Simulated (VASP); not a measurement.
Wanted: the native input for a VASP 6.6.1 run.

| Item | Value |
| --- | --- |
| Task | single point |
| Functional | PBE |
| Potentials or basis | VASP PAW PBE potentials, release 64 (B, N, Al) |
| Cutoff | 520 eV |
| k mesh | 2 × 2 × 1 |
| Occupations | gaussian, width 0.05 eV |
| Spin | collinear spin, typed start |
| Starting moments | [0.0, 0.0, 0.0, 0.0, 0.0, 0.0, 0.0, 0.0, 0.0, 0.0, 0.0, 0.0, 0.0, 0.0, 0.0, 0.0, 0.0, 0.0, 1.0] μB |
| Dipole correction | no |
| Further INCAR settings | LREAL = Auto; ALGO = Fast; EDIFF = 1e-07; NBANDS = 56 |

The structure of AlB9N9 lies in POSCAR:

```
AlB9N9
1.0
    7.5300000000      0.0000000000      0.0000000000
   -3.7650000000      6.5211710000      0.0000000000
    0.0000000000      0.0000000000     11.0000000000
B N Al
9 9 1
Direct
    0.0068010934      0.0113011279      0.0909620819
    0.0062424435      0.3429045731      0.0853202504
    0.0068298860      0.6751134196      0.0905033326
    0.3398486522      0.0096696686      0.0871140389
    0.3394944427      0.3430527323      0.0867297087
    0.3395115901      0.6761016072      0.0865165490
    0.6729156670      0.0097867634      0.0863589302
    0.6729311971      0.3426718131      0.0859759407
    0.6713512855      0.6754970077      0.0896663389
    0.2287421451      0.1209316418      0.0876203514
    0.2284553948      0.4540020088      0.0866575994
    0.2287599263      0.7874037345      0.0871572527
    0.5617522704      0.1206703284      0.0857972716
    0.5617003780      0.4539101329      0.0866835978
    0.5616691755      0.7873781150      0.0870773680
    0.8949530460      0.1209403267      0.0856148799
    0.8949408031      0.4535586549      0.0848736200
    0.8951239735      0.7873429224      0.0950842368
   -0.0858113701      0.7955523219      0.3388322510
```

The cell was built by a generator and needn't be a form met in nature.

These files were run (other wordings do the same):

INCAR

```
SYSTEM = AlB9N9
PREC = Accurate ; ENCUT = 520
EDIFF = 1E-7 ; ISMEAR = 0
SIGMA = 0.05 ; LREAL = Auto
LASPH = .True. ; NELM = 150
ALGO = Fast ; ISIF = 2
LWAVE = .False. ; LCHARG = .False.
ISPIN = 2 ; MAGMOM = 0 0 0 0 0 0 0 0 0 0 0 0 0 0 0 0 0 0 1
LORBIT = 11 ; GGA = PE
NBANDS = 56
```

KPOINTS

```
regular mesh
0
Gamma
  2 2 1
  0 0 0
```

Potentials or basis: VASP PAW PBE potentials, release 64 (B, N, Al).

The run is started by

```console
$ cat potpaw_PBE.64/B/POTCAR potpaw_PBE.64/N/POTCAR potpaw_PBE.64/Al/POTCAR > POTCAR
$ mpirun -np 1 vasp_std > vasp.out
```

It gave:

| Item | Value |
| --- | --- |
| Largest force | 0.026 eV/Å |
| Band gap on the k mesh | none (metal or under the smearing width) |
| Net moment | 1.00 μB per cell |
| Site moments | B +0.01, +0.00; N +0.00, -0.00, +0.01; Al +0.12 μB |
| Valence electrons inside the program's atomic spheres | B 2.15, 2.16; N 4.01, 4.02, 3.99; Al 0.76 |

Caveat: the k mesh is coarse (spacing up to 0.48 Å⁻¹), so the values aren't converged.

Run time: 8.8 min on 1 thread of Intel(R) Xeon(R) Platinum 8488C (Sapphire Rapids), with other jobs on the host, peak memory 0.84 GiB.
